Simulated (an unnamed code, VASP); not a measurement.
## H3C10N in two plane-wave programs

Wanted: the spread between two codes on one cell, functional and k mesh. Of the first pair: The structure shown is the start of the unnamed-code relaxation below; VASP solves that cell, so the two are compared at the walk's first step.

Main program and level: unnamed code; plane waves, with VASP 6.6.1 beside it; PBE.

## Step 1: The starting structure

The cell holds 14 atoms: 10 C, 3 H and 1 N. Cell: a = 2.526 Å, b = 2.526 Å, c = 26.742 Å, α = 90.0°, β = 90.0°, γ = 120.0°. It derives from C. Vacuum lies along c.

## Step 2: unnamed code: relaxation, PBE

The unnamed code runs on its PAW soft_1 files.

The two programs are compared at the cell with which this relaxation starts, whose forces are those of its first step.

input.yaml

```yaml
crystal:
  lattice:
    - [2.5255025783, 0.0, 0.0]
    - [-1.2627562914, 2.1871508423, 0.0]
    - [0.0, 0.0, 26.7418425561]
  atoms:
    - { symbol: C, position: [0.0, 0.0, 0.321738] }
    - { symbol: C, position: [0.333333, 0.666667, 0.341015] }
    - { symbol: C, position: [0.333333, 0.666667, 0.398848] }
    - { symbol: C, position: [0.666667, 0.333333, 0.418125] }
    - { symbol: C, position: [0.666667, 0.333333, 0.475958] }
    - { symbol: C, position: [0.0, 0.0, 0.495235] }
    - { symbol: C, position: [0.0, 0.0, 0.553068] }
    - { symbol: C, position: [0.333333, 0.666667, 0.572345] }
    - { symbol: C, position: [0.333333, 0.666667, 0.630178] }
    - { symbol: C, position: [0.666667, 0.333333, 0.649456] }
    - { symbol: H, position: [0.0, 0.0, 0.280585] }
    - { symbol: "N", position: [0.666667, 0.333333, 0.703702] }
    - { symbol: H, position: [0.030523, 0.698369, 0.719415] }
    - { symbol: H, position: [0.665487, 0.968298, 0.719415] }
  periodic: [true, true, false]
kpoints:
  mp_grid: { grid: [10, 10, 1] }
hamiltonian:
  xc: pbe
  pseudopotentials: { kind: paw, paw: { folder: soft_1 } }
scf:
  occupations: { method: gaussian, width: 0.03 }
output:
  forces: true
  eigenvalues: true
relax:
  adjacent_minimum: "off"
  f_tol: 0.003
  max_steps: 120
  constraints: [{ sites: [0, 1, 10] }]
```

Run with:

```sh
dft run input.yaml --threads 8 --pin off --max-ram 20480MiB --backend cpu --events-out ev --progress --plain --runs-dir out
```

Numbers of over 12 decimals in the logs are rounded to 6 here.

The log of the run:

```text
Warning: crystal.periodic: the lattice vector that does not repeat stood 0.000° off the slab's normal, 26.742 Å along it as the deck builds it. The run solves the slab on a vector along the normal, 47.270 Å long, with every atom where it was (on the deck's vector they left 15.01 Å outside them, and the widest stretch free of ions among them is 1.55 Å). A fractional position that the run reports is one of the run's ce [...]
The last accepted step is kept in <dir> (removed where the run ends without a failure and the disk answers)
crystal.periodic: the lattice vector that does not repeat stood 0.000° off the slab's normal, 26.742 Å along it as the deck builds it. The run solves the slab on a vector along the normal, 47.270 Å long, with every atom where it was (on the deck's vector they left 15.01 Å outside them, and the widest stretch free of ions among them is 1.55 Å). A fractional position that the run reports is one of the run's cell, which [...]
Engine: dft, aarch64-unknown-linux-gnu
Pseudopotentials: kind: paw
Pseudopotential: C, paw, valence charge 4, recommended cutoff 420 eV (normal), soft_1/C.paw
Pseudopotential: H, paw, valence charge 1, recommended cutoff 420 eV (normal), soft_1/H.paw
Pseudopotential: N, paw, valence charge 5, recommended cutoff 420 eV (normal), soft_1/N.paw
Functional definition: PBE
  parameter kappa = 0.804
  parameter beta = 0.066725
  exchange = pbe_x(kappa = kappa, mu = beta*pi^2/3)
  correlation = pbe_c(beta = beta)
[...]
SCF iter   2: F=—  HF=-2938.914902 eV  |F-HF|=—  |Δ(HF+E_count)|=   3.38e-4  Δρ=3.97e-4  dr2=1.83e-4  ethr=2.84e-6  ⟨swp⟩=3.5  Hψ=3827  notcnv=0  defer=445
SCF iter   3: F=—  HF=-2938.914876 eV  |F-HF|=—  |Δ(HF+E_count)|=   2.52e-5  Δρ=1.22e-4  dr2=3.52e-5  ethr=3.81e-7  ⟨swp⟩=2.8  Hψ=3353  notcnv=0  defer=445
SCF iter   4: F=—  HF=-2938.914873 eV  |F-HF|=—  |Δ(HF+E_count)|=   3.45e-6  Δρ=3.91e-5  dr2=5.93e-6  ethr=7.34e-8  ⟨swp⟩=2.7  Hψ=2921  notcnv=0  defer=445
iter 5 did not close the SCF: its close was put off until two iterations running show no level that it waits for move by more than its bar (scf_convergence_deferred on its scf_iter line)
SCF iter   5: F=-2938.914872 eV  HF=-2938.914872 eV  |F-HF|=3.56e-9  |Δ(HF+E_count)|=   6.67e-7  Δρ=1.35e-5  dr2=2.06e-7  ethr=4.87e-9  ⟨swp⟩=18.2  Hψ=14431  notcnv=0
SCF iter   6: F=-2938.914872 eV  HF=-2938.914872 eV  |F-HF|=4.45e-8  |Δ(HF+E_count)|=   6.04e-8  Δρ=3.62e-6  dr2=5.93e-8  ethr=4.28e-10  ⟨swp⟩=8.1  Hψ=9022  notcnv=0
SCF 5 converged in 6 iterations: F = -2938.914872 eV  dr2 = 5.93e-8
relax step   5: F+E_penalty+E_count = -2938.91487225 eV  Δ(F+E_penalty+E_count) = -8.831e-4 eV  max|allowed force component| = 3.639e-3 eV/Å  Δτ_max = 0.0073 Å  (6 SCF iters, dr2 threshold 2.34e-6 eV, accepted)
[...]
relax step   6: F+E_penalty+E_count = -2938.91487229 eV  Δ(F+E_penalty+E_count) = -3.976e-8 eV  max|allowed force component| = 3.569e-3 eV/Å  Δτ_max = 0.0000 Å  (3 SCF iters, accepted)
[...]
relax step   7: F+E_penalty+E_count = -2938.91487372 eV  Δ(F+E_penalty+E_count) = -1.430e-6 eV  max|allowed force component| = 5.362e-4 eV/Å  Δτ_max = 0.0006 Å  (7 SCF iters, accepted)
SCF converged after 7 iterations
Free energy (F): -2938.914874 eV
Harris-Foulkes:  -2938.914874 eV  (|F-HF|=1.47e-10)
Internal energy: -2938.914874 eV  (E = F + TS)
E sigma→0 (E₀):  -2938.914874 eV
Fermi energy:    -1.758265 eV
--- Per-component energies (eV) ---
  E_band       = -596.901889
  E_kinetic    = 1076.920533
  E_local      = -292702.989257  (includes V_loc(G=0)·N_el)
  E_nonlocal   = 266.710622
  E_hartree    = 145782.090307
  E_xc         = -564.793031
  E_vxc        = -701.077939  (∫ρ·V_xc dr)
  E_paw        = -1130.503381  (= ΣΔE_a)
  E_vpaw       = -100.644746  (= ΣTr[D̂ρ^β])
  E_aug_tail   = -0.002032  (compensation charges beyond the density's cutoff)
  E_ewald      = 144333.651365
  E_smearing   = -0.000000  (= −TS)
  E_closure    = 0.000000  (closes the sum)
  Σ components = -2938.914874   (vs F -2938.914874, Δ=0.00e0)
--- Forces (eV/Å), atoms counted from 1 ---
  atom   1  C     -0.00002784     0.00002803     1.05764917
  atom   2  C      0.00006400     0.00023232    -0.88629606
  atom   3  C     -0.00003219    -0.00007527    -0.00009186
  atom   4  C      0.00003381    -0.00001587     0.00010606
  atom   5  C     -0.00001292     0.00000286    -0.00003463
  atom   6  C     -0.00006238    -0.00015990    -0.00005734
  atom   7  C      0.00010422     0.00011920     0.00005231
  atom   8  C      0.00007324    -0.00005696    -0.00016546
  atom   9  C     -0.00013757     0.00002525    -0.00004829
  atom  10  C     -0.00018018    -0.00017085     0.00017708
  atom  11  H      0.00000483     0.00002653    -0.17131337
  atom  12  N      0.00000965    -0.00000968     0.00000031
  atom  13  H      0.00027121    -0.00038347    -0.00051420
  atom  14  H     -0.00010757     0.00043796     0.00053622
  max |Σ_I F_I| component: 3.30e-7 eV/Å
--- Band table (eV; the first three rows and the last of 52) ---
  k-point 0: bands = ["-25.1136", "-24.6321", "-23.8122", "-22.6366", "-21.1959", "-19.7839", "-16.1350", "-14.2545", "-12.0133", "-9.5725", "-7.0481", "-6.8439", "-6.2544", "-6.1753", "-5.8957", "-5.6503", "-5.3331", "-4.9360", "-4.7567", "-4.6065", "-4.2014", "-3.9003", "-3.7096", "-2.4002", "-1.1163 (-1.1166°)", "-0.4047 (-0.4051°?)", "0.0222", "0.6688", "1.0320", "1.6283", "2.2808", "2.3766", "2.4067", "2.5868", "3.2416", "3.2565", "3.3135", "3.6944"]
  k-point 1: bands = ["-24.8744", "-24.3896", "-23.5715", "-22.3989", "-20.9633", "-19.5603", "-15.9179", "-14.0640", "-11.8734", "-9.5245", "-7.8888", "-7.3436", "-7.1008", "-6.7955", "-6.6787", "-6.3755", "-5.9889", "-5.7453", "-5.3093", "-4.9957", "-4.8216", "-4.6419", "-4.2378", "-2.6114", "-0.8834 (-0.8836°)", "-0.1420 (-0.1422°)", "0.3190", "0.9685", "1.3099", "1.8734", "2.1935", "2.6812", "2.8977", "2.9720", "3.2894", "3.6739", "3.8203", "3.9397"]
  k-point 2: bands = ["-24.1653", "-23.6672", "-22.8552", "-21.6923", "-20.2729", "-18.8964", "-15.3016", "-13.5513", "-11.6321", "-10.2317", "-10.0095", "-9.3682", "-8.9222", "-8.3693", "-7.8429", "-7.5617", "-7.3728", "-6.9911", "-6.8390", "-6.5691", "-5.8208", "-5.2804", "-5.0567", "-3.2072", "-0.1978 (-0.1978°)", "0.6216 (0.6215°)", "1.1990", "1.5561", "1.8807", "2.1450", "2.5056", "2.9012", "3.3002", "3.6677", "3.9916", "4.0567", "4.2948", "4.7205"]
  k-point 51: bands = ["-21.1717", "-19.2530", "-19.0631", "-18.5466", "-17.7570", "-16.7904", "-16.6423", "-15.8486", "-15.4571", "-14.6417", "-14.2667", "-12.5508", "-10.8716", "-10.7877", "-10.1737", "-9.7535", "-9.5750", "-9.1467", "-8.4884", "-8.0766", "-7.5059", "-6.8946", "-6.7033", "-5.0508", "1.2608", "1.5902", "1.7800", "2.4573", "3.0386", "3.4243", "4.3745", "4.4450", "4.9377", "5.0981", "5.4071", "5.5505 (5.5505°)", "6.3551", "6.6920"]
  ° read free of the cell's end (the report's vacuum.weakly_bound_levels)
  °? not known for the slab's own: over its row's bound_up_to_ev there, or no deeper under its free states than its continued_xc_part_ev in size
--- Relaxed structure (7 steps of the walk, 7 accepted, 0 SCFs on fresh bases) ---
  F+E_penalty+E_count = -2938.91487372 eV   max|allowed force component| = 5.362e-4 eV/Å
  cell:  # Å, volume = 261.1045 Å³
    - [2.5255025783, 0.0, 0.0]
    - [-1.2627562914, 2.1871508423, 0.0]
    - [0.0, -0.0, 47.270246]
  atoms:
    - { symbol: C, position: [0.0, 0.0, 0.182014] }
    - { symbol: C, position: [0.333333, 0.666667, 0.192920] }
    - { symbol: C, position: [0.333341, 0.666681, 0.225620] }
    - { symbol: C, position: [0.666675, 0.333350, 0.236516] }
    - { symbol: C, position: [0.666674, 0.333352, 0.269234] }
    - { symbol: C, position: [-1.3667475563434584e-6, 1.507861476863039e-5, 0.280139] }
    - { symbol: C, position: [-4.520601518420874e-5, -3.8768349301818995e-5, 0.312850] }
    - { symbol: C, position: [0.333201, 0.666591, 0.323770] }
    - { symbol: C, position: [0.331424, 0.664284, 0.356455] }
    - { symbol: C, position: [0.663989, 0.329445, 0.367463] }
    - { symbol: H, position: [0.0, 0.0, 0.158733] }
    - { symbol: N, position: [0.647774, 0.316369, 0.398646] }
    - { symbol: H, position: [0.042323, 0.672445, 0.405875] }
    - { symbol: H, position: [0.695474, 0.962994, 0.405187] }
```

It took 1.8 min on 8 threads of Arm Neoverse N1, shared host; peak memory 0.97 GiB.

## Step 3: VASP: single point, PBE, start cell, pair 1

The same cell, functional, mesh and smearing now go to VASP, with its own data sets.

Lines of VASP's logs that name or quote its potential files are left out.

INCAR

```
SYSTEM = H3C10N
PREC = Accurate
ENCUT = 520
EDIFF = 1E-06
NELM = 120
ISMEAR = 0
SIGMA = 0.03
LREAL = .FALSE.
ALGO = Normal
GGA = PE
NBANDS = 38
LORBIT = 11
LWAVE = .FALSE.
LCHARG = .FALSE.
ISIF = 2
LDIPOL = .TRUE.
IDIPOL = 3
DIPOL = 0.5 0.5 0.523
LVHAR = .TRUE.
LASPH = .TRUE.
GGA_COMPAT = .FALSE.
EFERMI = MIDGAP
NELMDL = -8
KPAR = 4
```

POSCAR

```
H3C10N
1.0
    2.5255025783      0.0000000000      0.0000000000
   -1.2627562914      2.1871508423      0.0000000000
    0.0000000000      0.0000000000     26.7418425561
C H N
10 3 1
Direct
    0.0000000000      0.0000000000      0.3217380022
    0.3333327742      0.6666668672      0.3410149836
    0.3333327742      0.6666668672      0.3988479843
    0.6666671482      0.3333332050      0.4181250030
    0.6666671482      0.3333332050      0.4759580038
    0.0000000000      0.0000000000      0.4952349851
    0.0000000000      0.0000000000      0.5530679858
    0.3333327742      0.6666668672      0.5723450046
    0.3333327742      0.6666668672      0.6301780053
    0.6666671482      0.3333332050      0.6494559963
    0.0000000000      0.0000000000      0.2805850040
    0.0305228944      0.6983688416      0.7194150126
    0.6654871507      0.9682980977      0.7194150126
    0.6666671482      0.3333332050      0.7037019966
```

KPOINTS

```
Automatic mesh
0
Gamma
10 10 1
0 0 0
```

The projector-augmented-wave data sets are C, H and N (PBE family, release 64).

Run with:

```sh
mpirun -np 4 vasp_std
```

The log of the run:

```text
[banner, memory and clock lines left out]
running    4 mpi-ranks, on    1 nodes
 distrk:  each k-point on    1 cores,    4 groups
 distr:  one band on    1 cores,    1 groups

 POSCAR found type information on POSCAR C H N
 POSCAR found :  3 types and      14 ions
 LDA part: xc-table for (Slater+PW92), standard interpolation
 POSCAR, INCAR and KPOINTS ok, starting setup
 FFT: planning ... GRIDC
 FFT: planning ... GRID_SOFT
 FFT: planning ... GRID
 WAVECAR not read
 entering main loop
       N       E                     dE             d eps       ncg     rms          rms(c)
DAV:   1     0.269383134636E+03    0.26938E+03   -0.22905E+04  3960   0.113E+03
DAV:   2    -0.885987318254E+02   -0.35798E+03   -0.33370E+03  5538   0.269E+02
DAV:   3    -0.113527479669E+03   -0.24929E+02   -0.24588E+02  5016   0.697E+01
DAV:   4    -0.114119288719E+03   -0.59181E+00   -0.58968E+00  5546   0.120E+01
DAV:   5    -0.114136657760E+03   -0.17369E-01   -0.17349E-01  5446   0.194E+00
DAV:   6    -0.114137443660E+03   -0.78590E-03   -0.78569E-03  5818   0.378E-01
DAV:   7    -0.114137472788E+03   -0.29128E-04   -0.29124E-04  5484   0.682E-02
DAV:   8    -0.114137474280E+03   -0.14919E-05   -0.14918E-05  5266   0.145E-02    0.151E+01
DAV:   9    -0.109784321373E+03    0.43532E+01   -0.49682E+00  4974   0.117E+01    0.835E+00
DAV:  10    -0.108689224541E+03    0.10951E+01   -0.31512E+00  5120   0.806E+00    0.332E+00
DAV:  11    -0.108614990161E+03    0.74234E-01   -0.32292E-01  5200   0.339E+00    0.946E-01
DAV:  12    -0.108605609304E+03    0.93809E-02   -0.62347E-02  5140   0.164E+00    0.372E-01
DAV:  13    -0.108600800518E+03    0.48088E-02   -0.14709E-02  5200   0.607E-01    0.123E-01
DAV:  14    -0.108600260587E+03    0.53993E-03   -0.11719E-03  5200   0.267E-01    0.685E-02
[...]
DAV:  19    -0.108600409136E+03   -0.12652E-03   -0.25578E-05  4604   0.402E-02    0.627E-03
DAV:  20    -0.108600451726E+03   -0.42589E-04   -0.14149E-05  4750   0.240E-02    0.386E-03
DAV:  21    -0.108600497341E+03   -0.45615E-04   -0.40461E-06  4104   0.133E-02    0.287E-03
DAV:  22    -0.108600539491E+03   -0.42150E-04   -0.35672E-06  4106   0.819E-03    0.138E-03
DAV:  23    -0.108600576216E+03   -0.36725E-04   -0.14948E-06  3646   0.570E-03    0.872E-04
DAV:  24    -0.108600590203E+03   -0.13987E-04   -0.56732E-07  3542   0.327E-03    0.627E-04
DAV:  25    -0.108600595016E+03   -0.48132E-05   -0.21021E-07  3354   0.316E-03    0.301E-04
DAV:  26    -0.108600595991E+03   -0.97476E-06   -0.96116E-08  3332   0.239E-03
   1 F= -.10860060E+03 E0= -.10860060E+03  d E =-.353213-117
```

Parts of OUTCAR (step 3):

```text
ion  position               nearest neighbor table
   1  0.000  0.000  0.322-  11 1.10   2 1.55   2 1.55   2 1.55
   2  0.333  0.667  0.341-   1 1.55   1 1.55   1 1.55   3 1.55
   3  0.333  0.667  0.399-   4 1.55   4 1.55   4 1.55   2 1.55
   4  0.667  0.333  0.418-   3 1.55   3 1.55   3 1.55   5 1.55
   5  0.667  0.333  0.476-   6 1.55   6 1.55   6 1.55   4 1.55
   6  0.000  0.000  0.495-   5 1.55   5 1.55   5 1.55   7 1.55
   7  0.000  0.000  0.553-   8 1.55   8 1.55   8 1.55   6 1.55
   8  0.333  0.667  0.572-   7 1.55   7 1.55   7 1.55   9 1.55
   9  0.333  0.667  0.630-  10 1.55  10 1.55  10 1.55   8 1.55
  10  0.667  0.333  0.649-  14 1.45   9 1.55   9 1.55   9 1.55
  11  0.000  0.000  0.281-   1 1.10
  12  0.031  0.698  0.719-  14 1.01
  13  0.665  0.968  0.719-  14 1.01
  14  0.667  0.333  0.704-  12 1.01  13 1.01  10 1.45

  LATTYP: Found a hexagonal cell.
 ALAT       =     2.5255025783
 C/A-ratio  =    10.5887211464

 Subroutine GETGRP returns: Found  1 space group operations
 (whereof  1 operations were pure point group operations)

The static configuration has the point symmetry C_1 .

 Found     52 irreducible k-points:

   k-points           NKPTS =     52   k-points in BZ     NKDIM =     52   number of bands    NBANDS=     38

   dimension x,y,z NGX =    20 NGY =   20 NGZ =  200
   dimension x,y,z NGXF=    40 NGYF=   40 NGZF=  400

   ENCUT  =  520.0 eV  38.22 Ry    6.18 a.u.   4.70  4.70 49.72*2*pi/ulx,y,z

   NELECT =      48.0000    total number of electrons

 k-points in reciprocal lattice and weights: Automatic mesh
   0.00000000  0.00000000  0.00000000       0.010
   0.10000000  0.00000000  0.00000000       0.020
   0.00000000  0.10000000  0.00000000       0.020
  -0.10000000  0.10000000  0.00000000       0.020
   0.20000000  0.00000000  0.00000000       0.020
   0.00000000  0.20000000  0.00000000       0.020
  -0.20000000  0.20000000  0.00000000       0.020
   0.30000000  0.00000000  0.00000000       0.020
   0.00000000  0.30000000  0.00000000       0.020
[...]
-0.30000000 -0.40000000  0.00000000       0.020
   0.40000000  0.30000000  0.00000000       0.020

 dipolmoment           0.000000      0.000000      0.004260 electrons x Angstroem

 average (electrostatic) potential at core
       1 -52.4839       2 -52.6283       3 -52.7071       4 -52.7052       5 -52.7168
       6 -52.7174       7 -52.7162       8 -52.7327       9 -52.5619      10 -53.2137
      11 -35.7839      12 -36.9317      13 -36.9320      14 -65.7751

 E-fermi :   4.3609

 k-point     1 :       0.0000    0.0000    0.0000
  band No.  band energies     occupation
    ...
     20       1.3722      2.00000
     21       1.7463      2.00000
     22       2.0867      2.00000
     23       2.2451      2.00000
     24       3.8749      2.00000
     25       4.8469      0.00000
     26       4.9647      0.00000
     27       5.9678      0.00000
     28       6.8484      0.00000
     29       7.7631      0.00000
    ...

 k-point     2 :       0.1000    0.0000    0.0000
  band No.  band energies     occupation
    ...
     20       0.9227      2.00000
     21       1.2420      2.00000
     22       1.3583      2.00000
     23       1.8370      2.00000
     24       3.3978      2.00000
     25       5.0904      0.00000
     26       5.1820      0.00000
     27       6.2608      0.00000
     28       7.0800      0.00000
     29       8.0613      0.00000
    ...

 k-point     3 :       0.0000    0.1000    0.0000
  band No.  band energies     occupation
    ...
     20       0.9887      2.00000
     21       1.1240      2.00000
     22       1.3237      2.00000
     23       1.7463      2.00000
     24       3.6923      2.00000
     25       5.0912      0.00000
     26       5.2008      0.00000
     27       6.2622      0.00000
     28       7.0825      0.00000
     29       8.0542      0.00000
    ...

  Total        8.3217557      6.5034363     -0.2267464      0.0570531     -0.4979568     -0.3969001
  in kB       90.2625638     70.5400222     -2.4594226      0.6188309     -5.4011271     -4.3050071
  external PRESSURE =      52.7810545 kB  Pullay stress =       0.0000000 kB

  energy-cutoff  :      520.00
  volume of cell :      147.71
      direct lattice vectors                 reciprocal lattice vectors
     2.525502578  0.000000000  0.000000000     0.395960792  0.228608823  0.000000000
    -1.262756291  2.187150842  0.000000000     0.000000000  0.457215836  0.000000000
     0.000000000  0.000000000 26.741842556     0.000000000  0.000000000  0.037394581

 POSITION                                       TOTAL-FORCE (eV/Angst)
 -----------------------------------------------------------------------------------
      0.00000      0.00000      8.60387        -0.000043      0.000018      1.060034
     -0.00001      1.45810      9.11937         0.000104      0.000123     -0.870363
     -0.00001      1.45810     10.66593         0.000124     -0.000016     -0.000724
      1.26275      0.72905     11.18143         0.000276      0.001122     -0.019252
      1.26275      0.72905     12.72799         0.000439      0.000191      0.000743
      0.00000      0.00000     13.24350         0.002658      0.008981     -0.000679
      0.00000      0.00000     14.79006         0.005205     -0.000470     -0.024709
     -0.00001      1.45810     15.30556         0.026004      0.076373      0.030939
     -0.00001      1.45810     16.85212        -0.015107      0.066605     -0.276656
      1.26275      0.72905     17.36765         0.258864      0.038396      0.076064
      0.00000      0.00000      7.50336         0.000007      0.000016     -0.196990
     -0.80478      1.52744     19.23848         0.075797     -0.204839     -0.609252
      0.45797      2.11781     19.23848         0.115648      0.243508     -0.605417
      1.26275      0.72905     18.81829        -0.469975     -0.230007      1.436264
 -----------------------------------------------------------------------------------
    total drift:                                0.000012      0.000010     -0.000069

  FREE ENERGIE OF THE ION-ELECTRON SYSTEM (eV)
  ---------------------------------------------------
  free  energy   TOTEN  =      -108.6005959912 eV

  energy  without entropy=     -108.6005959912  energy(sigma->0) =     -108.60059599

 vacuum level on the upper side and lower side of the slab         5.791         5.650

 total charge
# of ion       s       p       d       tot
------------------------------------------
    1        0.837   1.751   0.000   2.587
    2        0.826   1.736   0.000   2.562
    3        0.829   1.742   0.000   2.571
    4        0.829   1.743   0.000   2.572
    5        0.829   1.743   0.000   2.572
    6        0.829   1.743   0.000   2.572
    7        0.829   1.743   0.000   2.572
    8        0.828   1.742   0.000   2.571
    9        0.831   1.754   0.000   2.585
   10        0.825   1.720   0.000   2.545
   11        0.651   0.043   0.000   0.695
   12        0.655   0.115   0.000   0.770
   13        0.655   0.115   0.000   0.770
   14        1.231   2.844   0.000   4.075
--------------------------------------------------
tot         11.483  20.536   0.000  32.019

[... 3 further parts left out ...]
```

The run ends at a pressure of 5.28 GPa, with forces up to 1.5 eV/Å.

(Part 1 of 2 ends here.)

[Lines on the potential files, build, host, timing and source positions are cut from VASP's logs without a mark.]

[Logs are printed without paths, hosts, clocks, repeated set-up lines and the standing remarks that a program may print on its own settings, such as how far it seeks lower states.]

[Hosts, paths, dates, database ids (printed as entryN), source tags and the programs' standing remarks are cut or masked in the printed files.]

[VASP runs that did not converge can be left out without a line of their own.]
